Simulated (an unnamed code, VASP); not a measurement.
# Cross-check of Ge (amorphous Ge) between VASP and the unnamed code, part 2 of 2

One calculation is typed for both programs; each brings its own data sets. How far apart do they land? Of the first pair: The structure shown is the start of the unnamed-code relaxation below; VASP solves that cell, so the two are compared at the walk's first step.

VASP 6.6.1 and the unnamed code.

So far. Step 4 (Comparison): The forces differ by 2.2 meV/Å r.m.s., which is 1.9 % of the r.m.s. force of 0.114 eV/Å (both taken over all components). Step 5 (unnamed code: relaxation, PBE): This is the run of step 2 again, met here at its other cell.

### 6. VASP: single point, PBE, relaxed atoms in a fixed cell, pair 2

Level of this step: PBE; plane waves and PAW (Ge_d) (VASP).

The same cell, functional, mesh and smearing now go to VASP, with its own data sets.

Input file INCAR:

```
SYSTEM = Ge
PREC = Accurate
ENCUT = 410
EDIFF = 1E-06
NELM = 120
ISMEAR = -1
SIGMA = 0.05
LREAL = Auto
ALGO = Normal
GGA = PE
NBANDS = 672
LORBIT = 11
LWAVE = .FALSE.
LCHARG = .FALSE.
ISIF = 2
LASPH = .TRUE.
GGA_COMPAT = .FALSE.
EFERMI = MIDGAP
NCORE = 2
```

Input file POSCAR:

```
Ge
1.0
   12.3432000000      0.0000000000      0.0000000000
    0.0000000000     12.3432000000      0.0000000000
    0.0000000000      0.0000000000     12.3432000000
Ge
82
Direct
    0.5014700000      0.8690300000      0.8825000000
    0.5916300000      0.5293800000      0.9313100000
    0.4635900000      0.9108900000      0.6798800000
    0.9152300000      0.8619800000      0.0976500000
    0.5729800000      0.3656300000      0.6151700000
    0.7246900000      0.8863600000      0.7597900000
    0.3607700000      0.9955200000      0.1650500000
    0.2019400000      0.0860300000      0.4971800000
    0.0621100000      0.6748800000      0.3050500000
    0.6789700000      0.1762500000      0.6020600000
    0.0765600000      0.7374600000      0.1145400000
    0.9042900000      0.6392700000      0.8510700000
    0.9680600000      0.4716900000      0.6096400000
    0.2446000000      0.2814200000      0.5050700000
    0.5406800000      0.3206000000      0.1592300000
    0.2686300000      0.1673800000      0.0984700000
    0.8248400000      0.1919800000      0.0457100000
    0.1613900000      0.8556000000      0.7929500000
    0.4242000000      0.4761000000      0.0278900000
    0.4710600000      0.1061200000      0.5613100000
    0.8242100000      0.1480000000      0.4674600000
    0.3954700000      0.7526500000      0.5782900000
    0.7306600000      0.2660600000      0.3288300000
    0.7416900000      0.1055900000      0.7807500000
    0.3774200000      0.8222000000      0.3913500000
    0.3788600000      0.0259000000      0.3774000000
    0.2971500000      0.5737400000      0.8947100000
    0.8571000000      0.5154300000      0.1357700000
    0.3654400000      0.6449400000      0.1413100000
    0.6279300000      0.5715400000      0.3059100000
    0.2663900000      0.9985000000      0.6750700000
    0.0858600000      0.9927400000      0.3623900000
    0.8310000000      0.5599700000      0.4750800000
    0.8309300000      0.2702500000      0.8611800000
    0.1439300000      0.3078100000      0.8376900000
    0.8012000000      0.8349900000      0.2682400000
    0.6342900000      0.8441000000      0.4019200000
    0.1968700000      0.7932600000      0.5839000000
    0.1527200000      0.5323000000      0.4080000000
    0.9775700000      0.3009500000      0.7306300000
    0.6575500000      0.4933600000      0.1175500000
    0.6364000000      0.8291700000      0.1432900000
    0.6278800000      0.7249700000      0.9623100000
    0.8650100000      0.6410400000      0.2953500000
    0.6866400000      0.4242600000      0.4514800000
    0.0499300000      0.2866000000      0.2595300000
    0.6208100000      0.1652200000      0.0550700000
    0.9296200000      0.0355300000      0.7124200000
    0.8918400000      0.9569400000      0.4204700000
    0.5048600000      0.7333700000      0.2597100000
    0.5328500000      0.1789800000      0.3160700000
    0.8674800000      0.3218100000      0.1921400000
    0.0173600000      0.7359900000      0.7081400000
    0.9693000000      0.0464500000      0.0527800000
    0.3012000000      0.5084200000      0.2767300000
    0.7851500000      0.5349200000      0.7259400000
    0.0047100000      0.5735300000      0.0114600000
    0.2860200000      0.3269200000      0.6950200000
    0.4623000000      0.4917900000      0.4039100000
    0.4410900000      0.2980900000      0.4585500000
    0.5758300000      0.1991200000      0.8606400000
    0.6345500000      0.6771100000      0.7156600000
    0.1578300000      0.4526200000      0.9767300000
    0.2351700000      0.1366900000      0.8966900000
    0.4856800000      0.5737900000      0.6006100000
    0.2613500000      0.8188400000      0.0880000000
    0.6380900000      0.9695800000      0.5691900000
    0.3153100000      0.7772400000      0.9002000000
    0.0682600000      0.0222000000      0.8726300000
    0.1707300000      0.8178000000      0.3851500000
    0.9995900000      0.1722200000      0.5712200000
    0.0629700000      0.3529900000      0.4478300000
    0.5324000000      0.9815600000      0.0567300000
    0.2113400000      0.3628900000      0.1561800000
    0.3186900000      0.5210000000      0.7033100000
    0.7291100000      0.7245000000      0.5438400000
    0.3953600000      0.1703100000      0.7638400000
    0.1446700000      0.5851600000      0.6086900000
    0.6690900000      0.3831000000      0.8109000000
    0.0996000000      0.1042000000      0.1946900000
    0.8115800000      0.8029400000      0.9302000000
    0.8844400000      0.8560300000      0.6034100000
```

Input file KPOINTS:

```
Automatic mesh
0
Gamma
1 1 1
0 0 0
```

PAW data sets: Ge_d (PBE family, release 64).

The run is started by

```bash
mpirun -np 8 vasp_gam
```

Output:

```text
[... set-up lines as in an earlier step ...]
 entering main loop
       N       E                     dE             d eps       ncg     rms          rms(c)
DAV:   1     0.218019057150E+05    0.21802E+05   -0.40620E+05  1352   0.483E+03
DAV:   2     0.507519591525E+04   -0.16727E+05   -0.16122E+05  1344   0.108E+03
DAV:   3     0.664328626120E+03   -0.44109E+04   -0.42263E+04  1344   0.299E+02
DAV:   4    -0.256572106158E+03   -0.92090E+03   -0.84080E+03  1528   0.128E+02
[...]
DAV:  18    -0.352430522354E+03   -0.20567E-05   -0.29240E-05  1264   0.296E-02    0.212E-03
DAV:  19    -0.352430523294E+03   -0.94014E-06   -0.13568E-05  1296   0.147E-02    0.155E-03
DAV:  20    -0.352430523835E+03   -0.54159E-06   -0.64453E-06  1144   0.111E-02
   1 F= -.35243052E+03 E0= -.35240369E+03  d E =-.536665E-01
```

Parts of OUTCAR (step 6):

```text
  FREE ENERGIE OF THE ION-ELECTRON SYSTEM (eV)
  ---------------------------------------------------
  free  energy   TOTEN  =      -352.4305238353 eV

  energy  without entropy=     -352.3768573297  energy(sigma->0) =     -352.40369058
```

The run ends at a pressure of 1.00 GPa, with forces up to 0.045 eV/Å.

### 7. Comparison

Compared:

| quantity | unnamed code | VASP | difference |
| --- | --- | --- | --- |
| gap on the k mesh (eV) | 0.286 | 0.286 | +0.001 |

The largest component of a force difference here is 5 meV/Å. A gap on the mesh is an upper bound, since the band edges may lie between its points.

### 8. Summary of results

| Quantity | Value |
| --- | --- |
| r.m.s. force difference (single point, PBE, start cell, pair 1) | 2.2 meV/Å |
| difference in gap on the k mesh (single point, PBE, relaxed atoms in a fixed cell, pair 2) | 5.6e-4 eV |

The r.m.s. force difference is 2.2 meV/Å (single point, PBE, start cell, pair 1), within the 12 meV/Å picked in this series as the mark of a large difference. How closely two codes agree says nothing of how well the functional describes the real material.

[Lines on the potential files, build, host, timing and source positions are cut from VASP's logs without a mark.]

[Logs are printed without paths, hosts, clocks, repeated set-up lines and the standing remarks that a program may print on its own settings, such as how far it seeks lower states.]

[Hosts, paths, dates, database ids (printed as entryN), source tags and the programs' standing remarks are cut or masked in the printed files.]

[VASP runs that did not converge can be left out without a line of their own.]
